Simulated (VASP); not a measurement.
# AlGaSb2 (an interface model) in VASP: notebook

Runs on AlGaSb2 (an interface model). Level: PBE. Tasks: relaxation of cell and atoms, electrostatic potential.

Everything below comes from runs of VASP 6.6.1. Logs are shortened: lines on timing, memory, paths and dates and some standing lists are left out, and cuts for length are marked.

### 1 The crystal as given

The cell holds a interface, 16 atoms: a = 4.357 Å, b = 6.161 Å, c = 17.427 Å, α = 90.00°, β = 90.00°, γ = 90.00°.

### 2 Relaxation of cell and atoms, PBE

INCAR

```
  ALGO = Normal
  EDIFF = 1E-6
  EDIFFG = -0.02
  ENCUT = 600
  GGA = PE
  IBRION = 2
  ISIF = 3
  ISMEAR = 0
  KPAR = 8
  LASPH = T
  LATTICE_CONSTRAINTS = .FALSE. .FALSE. .TRUE.
  LCHARG = F
  LREAL = F
  LWAVE = F
  NELM = 80
  NSW = 40
  PREC = Accurate
  SIGMA = 0.05
```

KPOINTS

```
k-points
0
Gamma
  6 5 2
```

POSCAR

```
AlGaSb2
1.0
    4.3565735925      0.0000000000      0.0000000000
    0.0000000000      6.1611254600      0.0000000000
    0.0000000000      0.0000000000     17.4266409996
Al Sb Ga
4 8 4
Direct
    0.0000000000      0.0000000000      0.0000000000
    0.5000000000      0.5000000000      0.1260674995
    0.0000000000      0.0000000000      0.2521349991
    0.5000000000      0.5000000000      0.3782024986
    0.0000000000      0.2500000000      0.1260674995
    0.5000000000      0.7500000000      0.0000000000
    0.0000000000      0.2500000000      0.3782024986
    0.5000000000      0.7500000000      0.2521349991
    0.0000000000      0.2500000000      0.6282024986
    0.5000000000      0.7500000000      0.5042699982
    0.0000000000      0.2500000000      0.8760674995
    0.5000000000      0.7500000000      0.7521349991
    0.0000000000      0.0000000000      0.5042699982
    0.5000000000      0.5000000000      0.6282024986
    0.0000000000      0.0000000000      0.7521349991
    0.5000000000      0.5000000000      0.8760674995
```

Potentials or basis: VASP PAW PBE potentials, release 64 (Al, Sb, Ga_d).

The run is started by

```
$ cat potpaw_PBE.64/Al/POTCAR potpaw_PBE.64/Sb/POTCAR potpaw_PBE.64/Ga_d/POTCAR > POTCAR
$ mpirun -np 8 vasp_std > vasp.out
```

OUTCAR:

```text
EDIFF = 1E-6
   EDIFFG = -0.02
   ENCUT = 600
   GGA = PE
   IBRION = 2
   ISIF = 3
   ISMEAR = 0
   LASPH = T
   LREAL = F
   NELM = 80
   NSW = 40
   PREC = Accurate

 ion  position               nearest neighbor table
   1  0.000  0.000  0.000-  11 2.65   6 2.67   6 2.67   5 2.68
   2  0.500  0.500  0.126-   5 2.67   5 2.67   6 2.68   8 2.68
   3  0.000  0.000  0.252-   8 2.67   8 2.67   7 2.68   5 2.68
   4  0.500  0.500  0.378-   7 2.67   7 2.67   8 2.68  10 2.68
   5  0.000  0.250  0.126-   2 2.67   2 2.67   1 2.68   3 2.68
   6  0.500  0.750  0.000-  16 2.65   1 2.67   1 2.67   2 2.68
[... 8 lines left out ...]
  15  0.000  0.000  0.752-  11 2.65   9 2.65  12 2.67  12 2.67
  16  0.500  0.500  0.876-  12 2.65   6 2.65  11 2.67  11 2.67

  LATTYP: Found a simple orthorhombic cell.
 ALAT       =     4.3565735925
 B/A-ratio  =     1.4142135624
 C/A-ratio  =     4.0000795647

  Lattice vectors:

 A1 = (   4.3565735925,   0.0000000000,   0.0000000000)
 A2 = (   0.0000000000,   6.1611254600,   0.0000000000)
 A3 = (   0.0000000000,   0.0000000000,  17.4266409996)

Analysis of symmetry for initial positions (statically):
=====================================================================
 Subroutine PRICEL returns:
 Original cell was already a primitive cell.

 Routine SETGRP: Setting up the symmetry group for a
 simple orthorhombic supercell.

 Subroutine GETGRP returns: Found  2 space group operations
 (whereof  2 operations were pure point group operations)
 out of a pool of  8 trial point group operations.

The static configuration has the point symmetry C_1h.

Analysis of symmetry for dynamics (positions and initial velocities):
=====================================================================
 Subroutine PRICEL returns:
 Original cell was already a primitive cell.

 Routine SETGRP: Setting up the symmetry group for a
 simple orthorhombic supercell.

 Subroutine GETGRP returns: Found  2 space group operations
 (whereof  2 operations were pure point group operations)
 out of a pool of  8 trial point group operations.

The dynamic configuration has the point symmetry C_1h.

 Subroutine INISYM returns: Found  2 space group operations
 (whereof  2 operations are pure point group operations),
 and found     1 'primitive' translations

----------------------------------------------------------------------------------------

                                     Primitive cell

  volume of cell :     467.7554

  direct lattice vectors                    reciprocal lattice vectors
     4.356573593  0.000000000  0.000000000     0.229538186  0.000000000  0.000000000
     0.000000000  6.161125460  0.000000000     0.000000000  0.162308008  0.000000000
     0.000000000  0.000000000 17.426641000     0.000000000  0.000000000  0.057383405

[... 113 lines left out ...]
   NSW    =     40    number of steps for IOM
   IBRION =      2    ionic relax: 0-MD 1-quasi-New 2-CG
   NFREE  =      1    steps in history (QN), initial steepest desc. (CG)
   ISIF   =      3    stress and relaxation
   ISYM   =      2    0-nonsym 1-usesym 2-fastsym
   POTIM  = 0.5000    time-step for ionic-motion
   TEBEG  =    0.0;   TEEND  =   0.0 temperature during run
   PSTRESS=    0.0 pullay stress
   NELECT =     104.0000    total number of electrons
   NUPDOWN=      -1.0000    fix difference up-down
   EMIN   =  10.00;   EMAX   =-10.00  energy-range for DOS
   EFERMI =   0.00;   METHOD = LEGACY
   ISMEAR =     0;   SIGMA  =   0.05  broadening in eV -4-tet -1-fermi 0-gaus
   EFERMI_NEDOS =   21; number of points for ismear=-14 and -15
   IALGO  =     38    algorithm
   IMIX   =      4    mixing-type and parameters
     AMIX     =   0.40;   BMIX     =  1.00
     AMIX_MAG =   1.60;   BMIX_MAG =  1.00
  volume/ion in A,a.u.               =      29.23       197.29
  Fermi-wavevector in a.u.,A,eV,Ry     =   0.991775  1.874182 13.382922  0.983617
  Thomas-Fermi vector in A             =   2.123540
   LORBIT       =      0    0 simple, 1 ext, 2 COOP (PROOUT), +10 PAW based schemes
   GGA     = PE    functional components
   LHFCALC =     F    Hartree Fock is set to
   AEXX    =    0.0000 exact exchange contribution
   IVDW    =     0    specifies the selected vdW correction
   LEPSILON=     F    determine dielectric tensor
   LRPA    =     F    only Hartree local field effects (RPA)
 conjugate gradient relaxation of ions
 non-spin polarized calculation
 Gauss-broadening in eV      SIGMA  =   0.05
  energy-cutoff  :      600.00
  volume of cell :      467.76
 maximum number of plane-waves:     15654
 NGX is ok and might be reduce to    36
   NGX = 17   NGY = 25   NGZ = 69

--------------------------------------- Ionic step        1  -------------------------------------------

 number of electron     103.9999979 magnetization

 Free energy of the ion-electron system (eV)
  ---------------------------------------------------
  ext. energy  EPLUGINS =         0.00000000
  ---------------------------------------------------
  free energy    TOTEN  =       -62.21717875 eV

  energy without entropy =      -62.21717875  energy(sigma->0) =      -62.21717875

 E-fermi :   4.9829     XC(G=0):  -8.7992

 val. band max:        4.7426918897   @ k =   0.0000   0.0000   0.0000
 cond. band min:       5.2790104656   @ k =   0.0000   0.0000   0.0000
 fundamental gap:      0.5363185760
 Fermi energy:         4.9829152046

 k-point     1 :       0.0000    0.0000    0.0000
  band No.  band energies     occupation
      1     -10.2013      2.00000
      2     -10.1902      2.00000
      3     -10.1829      2.00000
      4     -10.1719      2.00000
      5     -10.1654      2.00000
      6     -10.1633      2.00000
[... 1692 lines left out ...]
  FREE ENERGIE OF THE ION-ELECTRON SYSTEM (eV)
  ---------------------------------------------------
  free  energy   TOTEN  =       -62.2512161679 eV

  energy  without entropy=      -62.2512161679  energy(sigma->0) =      -62.25121617

[... ionic steps 4 to 10 ...]

--------------------------------------- Ionic step       11  -------------------------------------------

 number of electron     103.9999973 magnetization

------------------------ aborting loop because EDIFF is reached ----------------------------------------
[... 95 lines left out ...]
--------------------------------------- Ionic step       13  -------------------------------------------

 number of electron     103.9999977 magnetization

 Free energy of the ion-electron system (eV)
  ---------------------------------------------------
  ext. energy  EPLUGINS =         0.00000000
  ---------------------------------------------------
  free energy    TOTEN  =       -62.25943546 eV

  energy without entropy =      -62.25943546  energy(sigma->0) =      -62.25943546

 E-fermi :   4.8223     XC(G=0):  -8.7339

 val. band max:        4.6188090323   @ k =   0.0000   0.0000   0.0000
 cond. band min:       5.0248514395   @ k =   0.0000   0.0000   0.0000
 fundamental gap:      0.4060424072
 Fermi energy:         4.8222630946

 k-point     1 :       0.0000    0.0000    0.0000
  band No.  band energies     occupation
      1     -10.3219      2.00000
      2     -10.3142      2.00000
      3     -10.3029      2.00000
      4     -10.3000      2.00000
      5     -10.2921      2.00000
      6     -10.2880      2.00000
[... 1592 lines left out ...]
  FREE ENERGIE OF THE ION-ELECTRON SYSTEM (eV)
  ---------------------------------------------------
  free  energy   TOTEN  =       -62.2594354637 eV

  energy  without entropy=      -62.2594354636  energy(sigma->0) =      -62.25943546

 reached required accuracy - stopping structural energy minimisation
```

It took 10 min on 8 MPI ranks of AMD EPYC 9R45 (Zen 5), shared host; peak memory 1.1 GiB.

What came out:

| Item | Value |
| --- | --- |
| Free energy | -62.2594 eV |
| Relaxed volume | 29.71 Å³/atom |
| Relaxed cell | a = 4.357 Å, b = 6.161 Å, c = 17.707 Å, α = 90.00°, β = 90.00°, γ = 90.00° |
| Space group after relaxing (to 0.05 Å) | Pmn2_1 (No. 31) |
| Energy gained by relaxing | 2.6 meV/atom |
| Ionic steps | 13 |
| Pressure after relaxing | 0.7 GPa |
| Largest force after relaxing | 0.009 eV/Å |
| Band gap on the k mesh | 0.41 eV, direct |

Forces in eV/Å, atoms in the order of the input:
```
Al   0.000 -0.004 -0.001
Al   0.000  0.003 -0.001
Al   0.000 -0.004  0.001
Al   0.000  0.003  0.001
Sb   0.000 -0.006 -0.001
Sb   0.000  0.003  0.000
Sb   0.000 -0.002 -0.002
Sb   0.000  0.001  0.002
Sb   0.000  0.009 -0.001
Sb   0.000  0.002 -0.001
Sb   0.000  0.008  0.002
Sb   0.000  0.000  0.000
Ga   0.000 -0.002  0.001
Ga   0.000 -0.004 -0.003
Ga   0.000  0.001  0.000
Ga   0.000 -0.007  0.002
```

Stress tensor (GPa, compression positive):
```
1.27 0.00 0.00
0.00 0.85 0.00
0.00 0.00 0.02
```

Step by step:
| step | energy change (eV) | largest force (eV/Å) | pressure (GPa) | volume (Å³) |
| --- | --- | --- | --- | --- |
| 1 | 0.0000 | 0.1349 | 1.54 | 467.76 |
| 2 | -0.0340 | 0.1207 | 0.83 | 474.13 |
| 3 | -0.0340 | 0.1220 | 0.81 | 474.30 |
| 4 | -0.0396 | 0.0533 | 0.75 | 474.94 |
| 5 | -0.0404 | 0.0364 | 0.70 | 475.29 |
| 6 | -0.0408 | 0.0264 | 0.69 | 475.35 |
| 7 | -0.0411 | 0.0296 | 0.68 | 475.41 |
| 8 | -0.0412 | 0.0458 | 0.67 | 475.52 |
| 9 | -0.0415 | 0.0390 | 0.68 | 475.50 |
| 10 | -0.0420 | 0.0258 | 0.69 | 475.43 |
| 11 | -0.0419 | 0.0277 | 0.71 | 475.31 |
| 12 | -0.0422 | 0.0210 | 0.68 | 475.39 |
| 13 | -0.0423 | 0.0088 | 0.71 | 475.28 |

Final structure:
```xyz
16
Lattice="4.3566 0.0000 0.0000 0.0000 6.1611 0.0000 0.0000 0.0000 17.7070" Properties=species:S:1:pos:R:3 pbc="T T T"
Al    0.0000    0.0072    0.0284
Al    2.1783    3.0882    2.2458
Al    0.0000    0.0082    4.4699
Al    2.1783    3.0867    6.6873
Sb    0.0000    1.5311    2.2497
Sb    2.1783    4.6106    0.0256
Sb    0.0000    1.5301    6.6906
Sb    2.1783    4.6108    4.4660
Sb    0.0000    1.5363   11.1077
Sb    2.1783    4.6157    8.9030
Sb    0.0000    1.5353   15.5194
Sb    2.1783    4.6182   13.3151
Ga    0.0000    0.0057    8.9051
Ga    2.1783    3.0880   11.1108
Ga    0.0000    0.0070   13.3126
Ga    2.1783    3.0876   15.5170
```

Caveat: spin-orbit coupling is left out, which moves the levels of the heavy elements.

### 3 Electrostatic potential, PBE

This run uses another cell than the first one, of 29.71 Å³/atom, 1.016 times its volume.

INCAR

```
SYSTEM = AlGaSb2
  ALGO = Normal
  EDIFF = 1E-6
  ENCUT = 520
  GGA = PE
  ISIF = 2
  ISMEAR = 0
  KPAR = 8
  LASPH = .True.
  LCHARG = .True.
  LREAL = .False.
  LVHAR = .True.
  LWAVE = .False.
  NELM = 80
  PREC = Accurate
  SIGMA = 0.05
```

KPOINTS

```
k-points
0
Gamma
  6 5 2
  0 0 0
```

POSCAR

```
AlGaSb2                                 
1.0
    4.3565735925      0.0000000000      0.0000000000
    0.0000000000      6.1611254600      0.0000000000
    0.0000000000      0.0000000000     17.7070003509
  Al              Sb              Ga            
     4     8     4
Direct
     0.0000000000000000    0.0011700767763191    0.0016016455482641
     0.5000000000000000    0.5012321063144016    0.1268283799140802
     0.0000000000000000    0.0013331351765138    0.2524387360761978
     0.5000000000000000    0.5009990344531121    0.3776668818602846
     0.0000000000000000    0.2485100042501660    0.1270491904017075
     0.5000000000000000    0.7483410223013699    0.0014465960734190
     0.0000000000000000    0.2483503710938682    0.3778487390211702
     0.5000000000000000    0.7483631697839498    0.2522169359782320
     0.0000000000000000    0.2493592837812682    0.6273035553767011
     0.5000000000000000    0.7491694118343513    0.5027938964260573
     0.0000000000000000    0.2491915873056260    0.8764552214158292
     0.5000000000000000    0.7495773174499022    0.7519682254104120
     0.0000000000000000    0.0009270373634624    0.5029119281521118
     0.5000000000000000    0.5012066778044744    0.6274822885267233
     0.0000000000000000    0.0011333405353898    0.7518292219393738
     0.5000000000000000    0.5011364237758256    0.8763185430794423
```

Potentials or basis: VASP PAW PBE potentials, release 64 (Al, Sb, Ga_d).

The run is started by

```
$ cat potpaw_PBE.64/Al/POTCAR potpaw_PBE.64/Sb/POTCAR potpaw_PBE.64/Ga_d/POTCAR > POTCAR
$ mpirun -np 8 vasp_std > vasp.out
```

Run time: 82 s. Hardware: 8 MPI ranks of AMD EPYC 9R45 (Zen 5), shared host; peak memory 0.85 GiB.

It converged, with:

- Free energy: -62.2602 eV
- Pressure: 0.7 GPa
- Largest force: 0.009 eV/Å
- Band gap on the k mesh: 0.41 eV, direct

Forces in eV/Å, atoms in the order of the input:
```
Al   0.000 -0.004 -0.001
Al   0.000  0.003 -0.001
Al   0.000 -0.004  0.001
Al   0.000  0.003  0.001
Sb   0.000 -0.006 -0.001
Sb   0.000  0.004  0.000
Sb   0.000 -0.002 -0.002
Sb   0.000  0.002  0.002
Sb   0.000  0.009 -0.001
Sb   0.000  0.002 -0.001
Sb   0.000  0.009  0.002
Sb   0.000  0.001  0.000
Ga   0.000 -0.003  0.002
Ga   0.000 -0.007 -0.003
Ga   0.000  0.001  0.000
Ga   0.000 -0.009  0.002
```

Stress tensor (GPa, compression positive):
```
1.27 0.00 0.00
0.00 0.85 0.00
0.00 0.00 0.02
```

Levels at points of the mesh, in eV from the valence-band top:
```
           k point  band 50  band 51  band 52  band 53  band 54  band 55
(0.00, 0.00, 0.00)    -0.17    -0.07     0.00     0.41     0.96     1.21
(0.50, 0.00, 0.00)    -2.22    -1.24    -1.24     1.09     1.09     1.18
(0.00, 0.00, 0.50)    -0.37    -0.19    -0.01     1.08     1.27     1.29
(0.50, 0.00, 0.50)    -1.72    -1.65    -1.65     1.19     1.19     1.40
```

Caveat: spin-orbit coupling is left out, which moves the levels of the heavy elements.

### 4 Electrostatic potential, PBE

INCAR

```
  ALGO = Normal
  EDIFF = 1E-6
  ENCUT = 520
  GGA = PE
  ISIF = 2
  ISMEAR = 0
  KPAR = 8
  LASPH = True
  LCHARG = True
  LREAL = False
  LVHAR = True
  LWAVE = False
  NELM = 80
  PREC = Accurate
  SIGMA = 0.05
```

KPOINTS

```
k-points
0
Gamma
  6 5 2
```

POSCAR

```
AlGaSb2
1.0
    4.3565735925      0.0000000000      0.0000000000
    0.0000000000      6.1611254600      0.0000000000
    0.0000000000      0.0000000000     17.4266409996
Al Sb Ga
4 8 4
Direct
    0.0000000000      0.0000000000      0.0000000000
    0.5000000000      0.5000000000      0.1260674995
    0.0000000000      0.0000000000      0.2521349991
    0.5000000000      0.5000000000      0.3782024986
    0.0000000000      0.2500000000      0.1260674995
    0.5000000000      0.7500000000      0.0000000000
    0.0000000000      0.2500000000      0.3782024986
    0.5000000000      0.7500000000      0.2521349991
    0.0000000000      0.2500000000      0.6282024986
    0.5000000000      0.7500000000      0.5042699982
    0.0000000000      0.2500000000      0.8760674995
    0.5000000000      0.7500000000      0.7521349991
    0.0000000000      0.0000000000      0.5042699982
    0.5000000000      0.5000000000      0.6282024986
    0.0000000000      0.0000000000      0.7521349991
    0.5000000000      0.5000000000      0.8760674995
```

The run is started by

```
$ cat potpaw_PBE.64/Al/POTCAR potpaw_PBE.64/Sb/POTCAR potpaw_PBE.64/Ga_d/POTCAR > POTCAR
$ mpirun -np 8 vasp_std > vasp.out
```

It took 3.3 min on 8 MPI ranks of AMD EPYC 7R13 (Zen 3), shared host; peak memory 0.85 GiB.

The run converged. Its results:

```yaml
Free_energy: -62.2174 eV
Pressure: 1.5 GPa
Largest_force: 0.135 eV/Å
Band_gap_on_the_k_mesh: 0.54 eV, direct
```

Forces in eV/Å, atoms in the order of the input:
```
Al   0.000 -0.019  0.121
Al   0.000  0.067  0.000
Al   0.000  0.068  0.007
Al   0.000  0.057  0.013
Sb   0.000 -0.068  0.016
Sb   0.000 -0.008  0.135
Sb   0.000 -0.084  0.011
Sb   0.000 -0.061 -0.008
Sb   0.000  0.075 -0.021
Sb   0.000  0.022 -0.132
Sb   0.000  0.106 -0.027
Sb   0.000  0.064  0.008
Ga   0.000 -0.004 -0.089
Ga   0.000 -0.070  0.006
Ga   0.000 -0.073 -0.008
Ga   0.000 -0.071 -0.031
```

Stress tensor (GPa, compression positive):
```
1.61 0.00 0.00
0.00 1.47 0.00
0.00 0.00 1.56
```

Levels at points of the mesh, in eV from the valence-band top:
```csv
k point,band 48,band 49,band 50,band 51,band 52,band 53,band 54,band 55,band 56,band 57
"(0.00, 0.00, 0.00)",-0.37,-0.30,-0.06,-0.06,0.00,0.54,1.08,1.16,1.50,1.54
"(0.50, 0.00, 0.00)",-2.24,-2.24,-2.23,-1.15,-1.15,1.09,1.09,1.17,1.17,1.97
"(0.00, 0.00, 0.50)",-0.66,-0.52,-0.36,-0.21,0.00,1.13,1.23,1.25,1.65,1.78
"(0.50, 0.00, 0.50)",-2.40,-1.68,-1.67,-1.60,-1.59,1.19,1.19,1.40,1.40,1.57
```

Caveat: spin-orbit coupling is left out, which moves the levels of the heavy elements. Expect the measured gap to be larger: semilocal functionals such as PBE lack the derivative discontinuity.

### 5 Overview

```csv
task,cell,cutoff (eV),gap on the mesh (eV),pressure (GPa),largest force (eV/Å)
relaxation of cell and atoms,relaxed,600,0.41,0.7,0.01
electrostatic potential,"Pm, 29.71 Å³/atom",520,0.41,0.7,0.01
electrostatic potential,"Pm, 29.23 Å³/atom",520,0.54,1.5,0.13
```

Alike in all rows: level PBE; potentials or basis VASP PAW PBE potentials, release 64 (Al, Sb, Ga_d); no spin polarisation; k mesh 6 × 5 × 2; smearing gaussian 0.05 eV.

Caveats: spin-orbit coupling is left out, which moves the levels of the heavy elements.

Absolute energies hang on the potentials; compare differences alone.
